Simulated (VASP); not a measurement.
These are PBE GGA, VASP's PBE PAW potentials (set 64) (plane waves; VASP) values and carry that method's errors.

The input files of a VASP run:

**INCAR**
```
ALGO=Normal
EDIFF=1E-7
ENCUT=400
GGA=PE
ICHARG=11
ISMEAR=0
LASPH=.True.
LCHARG=.False.
LMAXMIX=6
LORBIT=11
LREAL=.False.
LWAVE=.False.
NELM=100
PREC=Accurate
SIGMA=0.05
SYSTEM=LaS
```

File KPOINTS:
```
k-points along high-symmetry lines
15
Line-mode
Reciprocal
  0.000000   0.000000   0.000000 ! GAMMA
  0.500000   0.000000   0.500000 ! X

  0.500000   0.000000   0.500000 ! X
  0.625000   0.250000   0.625000 ! U

  0.375000   0.375000   0.750000 ! K
  0.000000   0.000000   0.000000 ! GAMMA

  0.000000   0.000000   0.000000 ! GAMMA
  0.500000   0.500000   0.500000 ! L

  0.500000   0.500000   0.500000 ! L
  0.500000   0.250000   0.750000 ! W

  0.500000   0.250000   0.750000 ! W
  0.500000   0.000000   0.500000 ! X
```

POSCAR:
```
LaS
1
    0.0000000000     2.9383788179     2.9383788179
    2.9383788179     0.0000000000     2.9383788179
    2.9383788179     2.9383788179     0.0000000000
La S
1 1
Direct
  0.0000000000   0.0000000000   0.0000000000
  0.5000000000   0.5000000000   0.5000000000
```

POTCAR, in this order: La S (PBE.64 set). Program: vasp_std. Read from the step before: CHGCAR.

The run wrote:

**OUTCAR**
```
 ion  position               nearest neighbor table
   1  0.000  0.000  0.000-   2 2.94   2 2.94   2 2.94   2 2.94   2 2.94   2 2.94
   2  0.500  0.500  0.500-   1 2.94   1 2.94   1 2.94   1 2.94   1 2.94   1 2.94
  LATTYP: Found a face centered cubic cell.
 ALAT       =     5.8767576358
 Subroutine PRICEL returns:
 Original cell was already a primitive cell.
 Subroutine GETGRP returns: Found 48 space group operations
The static configuration has the point symmetry O_h .
The dynamic configuration has the point symmetry O_h .
 Subroutine INISYM returns: Found 48 space group operations
   k-points           NKPTS =     90   k-points in BZ     NKDIM =     90   number of bands    NBANDS=     12
   number of dos      NEDOS =    301   number of ions     NIONS =      2
   total plane-waves  NPLWV =  21952
   dimension x,y,z NGX =    28 NGY =   28 NGZ =   28
   dimension x,y,z NGXF=    56 NGYF=   56 NGZF=   56
   ions per type =               1   1
   PREC   = accura    normal or accurate (medium, high low for compatibility)
   ISTART =      0    job   : 0-new  1-cont  2-samecut
   ICHARG =     11    charge: 1-file 2-atom 10-const
   ISPIN  =      1    spin polarized calculation?
   LNONCOLLINEAR =      F non collinear calculations
   LSORBIT =      F    spin-orbit coupling
   INIWAV =      1    electr: 0-lowe 1-rand  2-diag
   ENCUT  =  400.0 eV  29.40 Ry    5.42 a.u.   6.78  6.78  6.78*2*pi/ulx,y,z
...
```

**OSZICAR**
```
       N       E                     dE             d eps       ncg     rms          rms(c)
DAV:   1     0.144944241323E+03    0.14494E+03   -0.52530E+03  2160   0.149E+03
DAV:   2     0.549932572581E+01   -0.13944E+03   -0.13701E+03  3040   0.261E+02
DAV:   3    -0.109448107443E+02   -0.16444E+02   -0.15500E+02  3260   0.116E+02
DAV:   4    -0.121698229368E+02   -0.12250E+01   -0.10314E+01  3756   0.260E+01
DAV:   5    -0.122697645577E+02   -0.99942E-01   -0.97852E-01  3468   0.654E+00
DAV:   6    -0.122769123941E+02   -0.71478E-02   -0.71352E-02  3784   0.172E+00
DAV:   7    -0.122773808647E+02   -0.46847E-03   -0.46742E-03  3416   0.424E-01
DAV:   8    -0.122774275939E+02   -0.46729E-04   -0.46695E-04  3780   0.130E-01
DAV:   9    -0.122774323005E+02   -0.47065E-05   -0.47050E-05  3420   0.330E-02
DAV:  10    -0.122774328765E+02   -0.57606E-06   -0.57655E-06  3388   0.108E-02
DAV:  11    -0.122774329539E+02   -0.77350E-07   -0.76753E-07  2232   0.299E-03
   1 F= -.12277433E+02 E0= -.12276726E+02  d E =-.141327E-02
```

### OUTCAR
```
 val. band max:        8.8761198850   @ k =   0.0804   0.0804   0.1607

 cond. band min:       8.9312367177   @ k =   0.0536   0.0536   0.1071



 k-point     1 :       0.0000    0.0000    0.0000
  band No.  band energies     occupation
      1     -24.3143      2.00000
      2      -7.8296      2.00000
      3      -7.8296      2.00000
      4      -7.8296      2.00000
      5      -5.0981      2.00000
      6       5.5320      2.00000
      7       5.5320      2.00000
      8       5.5320      2.00000
      9       9.0155      0.00013
     10       9.0155      0.00013
     11       9.0156      0.00013
     12      10.0677      0.00000

 k-point     2 :       0.0357    0.0000    0.0357
  band No.  band energies     occupation
      1     -24.3131      2.00000
      2      -7.8533      2.00000
      3      -7.8330      2.00000
      4      -7.8330      2.00000
      5      -5.0656      2.00000
      6       5.4193      2.00000
      7       5.5219      2.00000
      8       5.5219      2.00000
      9       8.9598      0.02399
     10       9.0620      0.00000
     11       9.0620      0.00000
     12      10.1154      0.00000

 k-point     3 :       0.0714    0.0000    0.0714
  band No.  band energies     occupation
      1     -24.3095      2.00000
      2      -7.9185      2.00000
      3      -7.8429      2.00000
      4      -7.8429      2.00000
      5      -4.9762      2.00000
      6       5.1326      2.00000
      7       5.4946      2.00000
      8       5.4946      2.00000
      9       8.8138      1.93912
     10       9.1952      0.00000
     11       9.1952      0.00000
     12      10.0163      0.00000

 k-point     4 :       0.1071    0.0000    0.1071
  band No.  band energies     occupation
      1     -24.3039      2.00000
      2      -8.0112      2.00000
      3      -7.8589      2.00000
      4      -7.8589      2.00000
      5      -4.8510      2.00000
      6       4.7720      2.00000
      7       5.4576      2.00000
...
```

The density is held fixed in this step, so its total energy and stress have no physical meaning.

The structure was generated: LaS was put into the rock salt type (Fm-3m), which need not be its known phase. It was relaxed first, which changed the volume by -34 %. The electron count is odd and the run is not spin-polarised, which forces a metal.
